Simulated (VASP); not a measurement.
A convergence study with VASP on Se (atoms displaced from the space group 152 structure): a few settings are varied, all else stays as given below, so the limit is that of these other settings. The cell's lengths are 1 % over those of the tabulated start and one atom is moved, so it is off equilibrium.

```yaml
crystal:
  lattice:
    - [2.20685, -3.82238, 0.00000]
    - [2.20685, 3.82238, 0.00000]
    - [0.00000, 0.00000, 4.99950]
  atoms:
    - { symbol: Se, position: [0.00000, 0.22500, 0.66667] }
    - { symbol: Se, position: [0.77500, 0.77500, 0.00000] }
    - { symbol: Se, position: [0.23873, 0.01373, 0.33333] }
```

Calculation: PBE GGA, VASP's PBE PAW potentials (set 64) (plane waves; VASP). The last row used: ADDGRID = .TRUE., 500 eV cut-off, 7×7×5 Γ-centred mesh, Gaussian smearing of 0.050 eV, potentials Se.

```json
[
 {"setting": "ADDGRID = unset, ENCUT = 200, PREC = Low", "E (eV/atom)": "-3.4926", "pressure (GPa)": "-0.28", "largest force (eV/Å)": "0.184", "plane waves": "553"},
 {"setting": "ADDGRID = unset, ENCUT = 200, PREC = Normal", "E (eV/atom)": "-3.4926", "pressure (GPa)": "-0.28", "largest force (eV/Å)": "0.184", "plane waves": "553"},
 {"setting": "ADDGRID = .TRUE., ENCUT = 200, PREC = Normal", "E (eV/atom)": "-3.4925", "pressure (GPa)": "-0.28", "largest force (eV/Å)": "0.184", "plane waves": "553"},
 {"setting": "ADDGRID = unset, ENCUT = 200, PREC = Accurate", "E (eV/atom)": "-3.4918", "pressure (GPa)": "-0.31", "largest force (eV/Å)": "0.184", "plane waves": "553"},
 {"setting": "ADDGRID = .TRUE., ENCUT = 200, PREC = Accurate", "E (eV/atom)": "-3.4918", "pressure (GPa)": "-0.30", "largest force (eV/Å)": "0.184", "plane waves": "553"},
 {"setting": "ADDGRID = unset, ENCUT = 300, PREC = Low", "E (eV/atom)": "-3.4989", "pressure (GPa)": "0.69", "largest force (eV/Å)": "0.193", "plane waves": "1004"},
 {"setting": "ADDGRID = unset, ENCUT = 300, PREC = Normal", "E (eV/atom)": "-3.4988", "pressure (GPa)": "0.69", "largest force (eV/Å)": "0.193", "plane waves": "1004"},
 {"setting": "ADDGRID = .TRUE., ENCUT = 300, PREC = Normal", "E (eV/atom)": "-3.4988", "pressure (GPa)": "0.69", "largest force (eV/Å)": "0.193", "plane waves": "1004"},
 {"setting": "ADDGRID = unset, ENCUT = 300, PREC = Accurate", "E (eV/atom)": "-3.4988", "pressure (GPa)": "0.69", "largest force (eV/Å)": "0.193", "plane waves": "1004"},
 {"setting": "ADDGRID = .TRUE., ENCUT = 300, PREC = Accurate", "E (eV/atom)": "-3.4988", "pressure (GPa)": "0.69", "largest force (eV/Å)": "0.193", "plane waves": "1004"},
 {"setting": "ADDGRID = unset, ENCUT = 400, PREC = Low", "E (eV/atom)": "-3.4992", "pressure (GPa)": "0.67", "largest force (eV/Å)": "0.194", "plane waves": "1544"},
 {"setting": "ADDGRID = unset, ENCUT = 400, PREC = Normal", "E (eV/atom)": "-3.4991", "pressure (GPa)": "0.67", "largest force (eV/Å)": "0.194", "plane waves": "1544"},
 {"setting": "ADDGRID = .TRUE., ENCUT = 400, PREC = Normal", "E (eV/atom)": "-3.4991", "pressure (GPa)": "0.67", "largest force (eV/Å)": "0.194", "plane waves": "1544"},
 {"setting": "ADDGRID = unset, ENCUT = 400, PREC = Accurate", "E (eV/atom)": "-3.4991", "pressure (GPa)": "0.67", "largest force (eV/Å)": "0.194", "plane waves": "1544"},
 {"setting": "ADDGRID = .TRUE., ENCUT = 400, PREC = Accurate", "E (eV/atom)": "-3.4991", "pressure (GPa)": "0.67", "largest force (eV/Å)": "0.194", "plane waves": "1544"},
 {"setting": "ADDGRID = unset, ENCUT = 500, PREC = Low", "E (eV/atom)": "-3.4993", "pressure (GPa)": "0.69", "largest force (eV/Å)": "0.194", "plane waves": "2160"},
 {"setting": "ADDGRID = unset, ENCUT = 500, PREC = Normal", "E (eV/atom)": "-3.4992", "pressure (GPa)": "0.69", "largest force (eV/Å)": "0.194", "plane waves": "2160"},
 {"setting": "ADDGRID = .TRUE., ENCUT = 500, PREC = Normal", "E (eV/atom)": "-3.4992", "pressure (GPa)": "0.69", "largest force (eV/Å)": "0.194", "plane waves": "2160"},
 {"setting": "ADDGRID = unset, ENCUT = 500, PREC = Accurate", "E (eV/atom)": "-3.4992", "pressure (GPa)": "0.69", "largest force (eV/Å)": "0.194", "plane waves": "2160"},
 {"setting": "ADDGRID = .TRUE., ENCUT = 500, PREC = Accurate", "E (eV/atom)": "-3.4992", "pressure (GPa)": "0.69", "largest force (eV/Å)": "0.194", "plane waves": "2160"}
]
```

Left out are rungs that failed or repeat a setting and relaxations that didn't move; long series are thinned to 24 rows.

The compound is Se in the trig structure. The cell was not relaxed at this level, it is distorted from the ideal structure.
